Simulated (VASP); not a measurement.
Level of theory: PBE GGA, VASP's PBE PAW potentials (set 64) (plane waves; VASP).

The input files of a VASP run:

**INCAR**
```
# general
SYSTEM   =  SiSe2
PREC     =  Accurate
ENCUT    =  300
LREAL    =  F
LASPH    =  T

# electronic loop
EDIFF    =  1E-6   # SCF stop (eV)
NELM     =  100
ALGO     =  Normal   # blocked Davidson
LMAXMIX  =  4   # l cut-off of mixed one-centre charges

# smearing
ISMEAR   =  0
SIGMA    =  0.01   # width (eV)

# functional
GGA      =  PE

# ions
ISIF     =  2   # forces and stress, cell fixed

# output
LWAVE    =  F
LCHARG   =  F
```

### KPOINTS
```
Regular mesh
0
Gamma
 3 3 3
0 0 0
```

POSCAR:
```
SiSe2
1
   -3.3559770000     4.7487800000     2.9508110000
    3.3559770000    -4.7487800000     2.9508110000
    3.3559770000     4.7487800000    -2.9508110000
Si Se
2 4
Direct
  0.7500000000   0.7500000000   0.0000000000
  0.2500000000   0.2500000000   0.0000000000
  0.3736400000   0.6892700000   0.0629100000
  0.6263600000   0.3107300000   0.9370900000
  0.1263600000   0.1892700000   0.3156300000
  0.8736400000   0.8107300000   0.6843700000
```

POTCAR, in this order: Si Se (PBE.64 set). Program: vasp_std.

The run wrote:

OUTCAR:
```
 ion  position               nearest neighbor table
   1  0.750  0.750  0.000-   3 2.29   4 2.29   5 2.29   6 2.29   2 2.95   2 2.95
   2  0.250  0.250  0.000-   3 2.29   4 2.29   5 2.29   6 2.29   1 2.95   1 2.95
   3  0.374  0.689  0.063-   1 2.29   2 2.29
   4  0.626  0.311  0.937-   1 2.29   2 2.29
   5  0.126  0.189  0.316-   1 2.29   2 2.29
   6  0.874  0.811  0.684-   1 2.29   2 2.29
  LATTYP: Found a body centered orthorhombic cell.
 ALAT       =     5.9016220000
 B/A-ratio  =     1.1373066591
 C/A-ratio  =     1.6093135074
 Subroutine PRICEL returns:
 Original cell was already a primitive cell.
 Subroutine GETGRP returns: Found  8 space group operations
The static configuration has the point symmetry C_2h.
 The point group associated with its full space group is D_2h.
The dynamic configuration has the point symmetry C_2h.
 Subroutine INISYM returns: Found  8 space group operations
 Subroutine IBZKPT returns following result:
 Found      8 irreducible k-points:

 Following reciprocal coordinates:
            Coordinates               Weight
  0.000000  0.000000  0.000000      1.000000
  0.333333  0.000000 -0.000000      4.000000
 -0.000000  0.333333  0.000000      4.000000
  0.333333  0.333333  0.000000      8.000000
 -0.333333  0.333333  0.000000      4.000000
 -0.333333  0.333333  0.333333      2.000000
  0.333333 -0.333333  0.333333      2.000000
 -0.333333 -0.333333  0.333333      2.000000
   k-points           NKPTS =      8   k-points in BZ     NKDIM =      8   number of bands    NBANDS=     20
   number of dos      NEDOS =    301   number of ions     NIONS =      6
   total plane-waves  NPLWV =  64000
   dimension x,y,z NGX =    40 NGY =   40 NGZ =   40
   dimension x,y,z NGXF=    80 NGYF=   80 NGZF=   80
   ions per type =               2   4
   PREC   = accura    normal or accurate (medium, high low for compatibility)
   ISTART =      0    job   : 0-new  1-cont  2-samecut
   ICHARG =      2    charge: 1-file 2-atom 10-const
...
```

OSZICAR:
```
       N       E                     dE             d eps       ncg     rms          rms(c)
DAV:   1     0.125707937023E+03    0.12571E+03   -0.91669E+03   320   0.835E+02
DAV:   2    -0.179589331190E+02   -0.14367E+03   -0.14060E+03   448   0.175E+02
DAV:   3    -0.278008262780E+02   -0.98419E+01   -0.97899E+01   384   0.527E+01
DAV:   4    -0.279991108020E+02   -0.19828E+00   -0.19781E+00   444   0.791E+00
DAV:   5    -0.280014885681E+02   -0.23778E-02   -0.23770E-02   380   0.929E-01    0.981E+00
DAV:   6    -0.276131212702E+02    0.38837E+00   -0.49108E-01   380   0.325E+00    0.571E+00
DAV:   7    -0.275185934062E+02    0.94528E-01   -0.49095E-01   356   0.335E+00    0.891E-01
DAV:   8    -0.275199554314E+02   -0.13620E-02   -0.38743E-02   380   0.107E+00    0.352E-01
DAV:   9    -0.275205154097E+02   -0.55998E-03   -0.15043E-03   388   0.238E-01    0.153E-01
DAV:  10    -0.275206294476E+02   -0.11404E-03   -0.22487E-04   380   0.827E-02    0.623E-02
DAV:  11    -0.275206979423E+02   -0.68495E-04   -0.89685E-05   372   0.597E-02    0.197E-02
DAV:  12    -0.275207025348E+02   -0.45925E-05   -0.91244E-06   416   0.163E-02    0.119E-02
DAV:  13    -0.275207026617E+02   -0.12692E-06   -0.18621E-06   248   0.778E-03
   1 F= -.27520703E+02 E0= -.27520703E+02  d E =-.903096E-27
```

### OUTCAR
```
------------------------ aborting loop because EDIFF is reached ----------------------------------------
  FORCE on cell =-STRESS in cart. coord.  units (eV):
  Direction    XX          YY          ZZ          XY          YZ          ZX
  --------------------------------------------------------------------------------------
  Total        1.4437156      1.5580416      1.7269612      0.0000000      0.0000000      0.0000000
  in kB       12.2967349     13.2704981     14.7092573      0.0000000      0.0000000      0.0000000
  external PRESSURE =      13.4254968 kB  Pullay stress =       0.0000000 kB
  volume of cell :      188.11
      direct lattice vectors                 reciprocal lattice vectors
    -3.355977000  4.748780000  2.950811000     0.000000000  0.105290201  0.169444942
     3.355977000 -4.748780000  2.950811000     0.148987910  0.000000000  0.169444942
     3.355977000  4.748780000 -2.950811000     0.148987910  0.105290201  0.000000000
  FREE ENERGIE OF THE ION-ELECTRON SYSTEM (eV)
  ---------------------------------------------------
  free  energy   TOTEN  =       -27.5207026617 eV

  energy  without entropy=      -27.5207026617  energy(sigma->0) =      -27.52070266
```
(Selected blocks of OUTCAR.)

The structure comes from a computed database's SiSe2 entry; how it stands against other phases isn't given here. The cell was not relaxed at this level. The k-mesh is coarse (spacing up to 0.47 per Å, 2π included), so the numbers may not be converged in it.
